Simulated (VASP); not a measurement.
OSZICAR of a VASP run on MgI2 (1T layered):

### OSZICAR
```
       N       E                     dE             d eps       ncg     rms          rms(c)
DAV:   1     0.748286146838E+02    0.74829E+02   -0.56211E+03   408   0.980E+02
DAV:   2    -0.259646159975E+01   -0.77425E+02   -0.72641E+02   572   0.148E+02
DAV:   3    -0.846122693610E+01   -0.58648E+01   -0.58432E+01   524   0.487E+01
DAV:   4    -0.857469470503E+01   -0.11347E+00   -0.11343E+00   540   0.829E+00
DAV:   5    -0.857619151138E+01   -0.14968E-02   -0.14968E-02   520   0.964E-01    0.402E+00
DAV:   6    -0.845128664725E+01    0.12490E+00   -0.13524E-01   440   0.198E+00    0.268E+00
DAV:   7    -0.842153105520E+01    0.29756E-01   -0.12474E-01   476   0.192E+00    0.630E-01
DAV:   8    -0.841932832543E+01    0.22027E-02   -0.92876E-03   444   0.579E-01    0.226E-01
DAV:   9    -0.841931372420E+01    0.14601E-04   -0.71170E-04   500   0.192E-01    0.885E-02
DAV:  10    -0.841930605591E+01    0.76683E-05   -0.27982E-05   504   0.432E-02    0.381E-02
DAV:  11    -0.841930817703E+01   -0.21211E-05   -0.74991E-06   476   0.190E-02    0.283E-02
DAV:  12    -0.841930815873E+01    0.18301E-07   -0.83286E-07   336   0.557E-03
   1 F= -.84193082E+01 E0= -.84193082E+01  d E =-.841931E+01
       N       E                     dE             d eps       ncg     rms          rms(c)
DAV:   1    -0.842131621603E+01   -0.20080E-02   -0.42900E-02   420   0.112E+00    0.175E-01
DAV:   2    -0.842037332043E+01    0.94290E-03   -0.16782E-03   460   0.293E-01    0.880E-02
DAV:   3    -0.842007496789E+01    0.29835E-03   -0.60403E-04   484   0.135E-01    0.322E-02
DAV:   4    -0.842004708141E+01    0.27886E-04   -0.62398E-05   484   0.480E-02    0.310E-02
DAV:   5    -0.842004292810E+01    0.41533E-05   -0.14704E-05   512   0.247E-02    0.751E-03
DAV:   6    -0.842004311973E+01   -0.19162E-06   -0.16935E-06   284   0.861E-03
   2 F= -.84200431E+01 E0= -.84200431E+01  d E =-.734961E-03
       N       E                     dE             d eps       ncg     rms          rms(c)
DAV:   1    -0.842097434182E+01   -0.93141E-03   -0.23541E-02   424   0.833E-01    0.131E-01
DAV:   2    -0.842045748158E+01    0.51686E-03   -0.92115E-04   460   0.217E-01    0.639E-02
DAV:   3    -0.842029370545E+01    0.16378E-03   -0.33093E-04   492   0.997E-02    0.235E-02
DAV:   4    -0.842027864862E+01    0.15057E-04   -0.34508E-05   480   0.356E-02    0.234E-02
DAV:   5    -0.842027654674E+01    0.21019E-05   -0.80141E-06   496   0.183E-02    0.555E-03
DAV:   6    -0.842027667009E+01   -0.12335E-06   -0.90834E-07   240   0.638E-03
   3 F= -.84202767E+01 E0= -.84202767E+01  d E =-.968511E-03
       N       E                     dE             d eps       ncg     rms          rms(c)
DAV:   1    -0.842043017272E+01   -0.15363E-03   -0.43692E-03   424   0.359E-01    0.564E-02
DAV:   2    -0.842033400713E+01    0.96166E-04   -0.17121E-04   460   0.935E-02    0.276E-02
DAV:   3    -0.842030376124E+01    0.30246E-04   -0.61445E-05   488   0.430E-02    0.101E-02
DAV:   4    -0.842030117702E+01    0.25842E-05   -0.64477E-06   484   0.154E-02    0.101E-02
DAV:   5    -0.842030088700E+01    0.29002E-06   -0.12738E-06   264   0.786E-03
   4 F= -.84203009E+01 E0= -.84203009E+01  d E =-.992728E-03
       N       E                     dE             d eps       ncg     rms          rms(c)
DAV:   1    -0.842214264708E+01   -0.18415E-02   -0.53806E-02   420   0.124E+00    0.157E-01
DAV:   2    -0.842115997049E+01    0.98268E-03   -0.14988E-03   484   0.280E-01    0.892E-02
DAV:   3    -0.842072379220E+01    0.43618E-03   -0.12150E-03   464   0.191E-01    0.502E-02
DAV:   4    -0.842072227093E+01    0.15213E-05   -0.37632E-05   456   0.446E-02    0.465E-02
DAV:   5    -0.842071872463E+01    0.35463E-05   -0.11646E-05   480   0.221E-02    0.101E-02
DAV:   6    -0.842071916979E+01   -0.44516E-06   -0.16256E-06   308   0.809E-03
   5 F= -.84207192E+01 E0= -.84207192E+01  d E =-.418283E-03
       N       E                     dE             d eps       ncg     rms          rms(c)
DAV:   1    -0.842117938448E+01   -0.46066E-03   -0.15342E-02   420   0.661E-01    0.838E-02
DAV:   2    -0.842090032846E+01    0.27906E-03   -0.42540E-04   484   0.149E-01    0.472E-02
DAV:   3    -0.842077602493E+01    0.12430E-03   -0.34578E-04   460   0.102E-01    0.269E-02
DAV:   4    -0.842077557821E+01    0.44672E-06   -0.10795E-05   460   0.239E-02    0.249E-02
DAV:   5    -0.842077455926E+01    0.10190E-05   -0.33886E-06   480   0.120E-02    0.544E-03
DAV:   6    -0.842077465740E+01   -0.98144E-07   -0.47559E-07   220   0.443E-03
   6 F= -.84207747E+01 E0= -.84207747E+01  d E =-.473770E-03
       N       E                     dE             d eps       ncg     rms          rms(c)
DAV:   1    -0.842108025653E+01   -0.30570E-03   -0.16545E-02   408   0.727E-01    0.636E-02
DAV:   2    -0.842100968118E+01    0.70575E-04   -0.67245E-04   444   0.176E-01    0.332E-02
DAV:   3    -0.842096852599E+01    0.41155E-04   -0.72102E-05   472   0.490E-02    0.154E-02
DAV:   4    -0.842096300042E+01    0.55256E-05   -0.84513E-06   460   0.176E-02    0.156E-02
DAV:   5    -0.842096175420E+01    0.12462E-05   -0.21263E-06   304   0.102E-02    0.203E-03
DAV:   6    -0.842096176355E+01   -0.93544E-08   -0.67404E-07   208   0.575E-03
   7 F= -.84209618E+01 E0= -.84209618E+01  d E =-.187106E-03
       N       E                     dE             d eps       ncg     rms          rms(c)
DAV:   1    -0.842246608427E+01   -0.15043E-02   -0.14837E-01   408   0.218E+00    0.190E-01
DAV:   2    -0.842183657710E+01    0.62951E-03   -0.60291E-03   444   0.527E-01    0.100E-01
DAV:   3    -0.842146956393E+01    0.36701E-03   -0.63708E-04   472   0.146E-01    0.455E-02
DAV:   4    -0.842141903705E+01    0.50527E-04   -0.79406E-05   472   0.533E-02    0.469E-02
DAV:   5    -0.842140946780E+01    0.95692E-05   -0.21733E-05   496   0.302E-02    0.744E-03
DAV:   6    -0.842140944926E+01    0.18535E-07   -0.26586E-06   328   0.107E-02
   8 F= -.84214094E+01 E0= -.84214094E+01  d E =-.634792E-03
       N       E                     dE             d eps       ncg     rms          rms(c)
DAV:   1    -0.842598849849E+01   -0.45790E-02   -0.59022E-01   408   0.434E+00    0.377E-01
DAV:   2    -0.842354082791E+01    0.24477E-02   -0.23979E-02   436   0.105E+00    0.205E-01
DAV:   3    -0.842208770144E+01    0.14531E-02   -0.24489E-03   476   0.286E-01    0.890E-02
DAV:   4    -0.842186677765E+01    0.22092E-03   -0.35421E-04   476   0.110E-01    0.926E-02
DAV:   5    -0.842183008880E+01    0.36689E-04   -0.87216E-05   500   0.603E-02    0.177E-02
DAV:   6    -0.842183013150E+01   -0.42698E-07   -0.12548E-05   508   0.217E-02    0.848E-03
DAV:   7    -0.842183069769E+01   -0.56619E-06   -0.39323E-07   292   0.492E-03
   9 F= -.84218307E+01 E0= -.84218307E+01  d E =-.105604E-02
```

Question: Which electronic solver shows in the log?

Answer: It is blocked Davidson (ALGO = Normal, or the opening steps of other solvers). The INCAR had ALGO = Normal.

Question: Can the final energy be trusted as converged?

Answer: The run converged. It stopped with EDIFF = 1E-6, NELM = 100, NSW = 60 and EDIFFG = -0.02 after 9 ionic steps (PBEsol GGA, plane waves, VASP's PBE PAW potentials (set 64)). Without a dispersion term in the relaxation, distances and binding between the weakly bound layers, chains or molecules are unreliable, and so is what depends on them.

The compound is MgI2 in the 1T layered structure. This run relaxes it. Symmetry was kept, so distortions that lower it aren't found. The start is a generated cell with a = 4.15 Å and c = 6.86 Å.
